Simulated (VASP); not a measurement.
VASP runs on SmCl2 (space group P4_2/mnm) share one base input (PBEsol GGA, plane waves, VASP's PBE PAW potentials (set 64)) and change the settings named in each case.

POSCAR:
```
SmCl2
7.036190
  1.0000000000   0.0000000000   0.0000000000
  0.0000000000   1.0000000000   0.0000000000
  0.0000000000   0.0000000000   0.4977480710
Sm Cl
2 4
Direct
  0.0000000000   0.0000000000   0.0000000000
  0.5000000000   0.5000000000   0.5000000000
  0.2791900000   0.2791900000   0.0000000000
  0.7208100000   0.7208100000   0.0000000000
  0.2208100000   0.7791900000   0.5000000000
  0.7791900000   0.2208100000   0.5000000000
```

**INCAR**
```
# general
SYSTEM  = SmCl2
PREC    = Accurate
ENCUT   = 300
LREAL   = .FALSE.
LASPH   = .TRUE.

# electronic loop
EDIFF   = 1E-6
NELM    = 100
ALGO    = Normal
LMAXMIX = 6

# smearing
ISMEAR  = -1
SIGMA   = 0.136

# functional
GGA     = PS

# spin
ISPIN   = 2

# ions
ISIF    = 2

# output
LWAVE   = .FALSE.
LCHARG  = .FALSE.
LORBIT  = 11
```

KPOINTS:
```
K-points
0
Gamma
3 3 6
```

POTCAR, in this order: Sm Cl (PBE.64 set). Program: vasp_std. The INCAR's line for the spin-polarised start is left out here.

```tsv
change	E(σ→0) (eV/atom)	pressure (GPa)	largest force (eV/Å)	−TS (eV)
base run	-6.6954	0.53	0.223	-0.8118
GGA_COMPAT = .FALSE., ISPIN removed, LNONCOLLINEAR = .TRUE., LSORBIT = .TRUE., the same starting moments set along z, program vasp_ncl	-6.8967	0.52	0.216	-0.7040
KPOINTS 4×4×8 Γ-centred mesh	-6.6949	0.53	0.226	-0.8097
LDAU = .TRUE., LDAUJ = 0 0, LDAUL = 3 -1, LDAUTYPE = 2, LDAUU = 3.0 0	-6.4567	___	___	___
```

### Question
Complete the blanks.

### Answer

- LDAU = .TRUE., LDAUJ = 0 0, LDAUL = 3 -1, LDAUTYPE = 2, LDAUU = 3.0 0, pressure (GPa): 1.07
- LDAU = .TRUE., LDAUJ = 0 0, LDAUL = 3 -1, LDAUTYPE = 2, LDAUU = 3.0 0, largest force (eV/Å): 0.184
- LDAU = .TRUE., LDAUJ = 0 0, LDAUL = 3 -1, LDAUTYPE = 2, LDAUU = 3.0 0, −TS (eV): -0.1207

Energies of different potentials or functionals have different zeros.  All runs start ferromagnetic, with 5 μB on each Sm; no other magnetic order was tried here. At 300 eV the pressure can carry a Pulay error.

Left out are runs that ran out of time, are held back, or changed the cell or the kind of run, fixed moments of cells without a moment, rows past the twelfth, gaps on odd meshes, pressures of charged cells and columns that move by less than the noise.

The structure comes from a computed database's SmCl2 entry; how it stands against other phases isn't given here. The cell was not relaxed at this level, forces remain on its atoms.
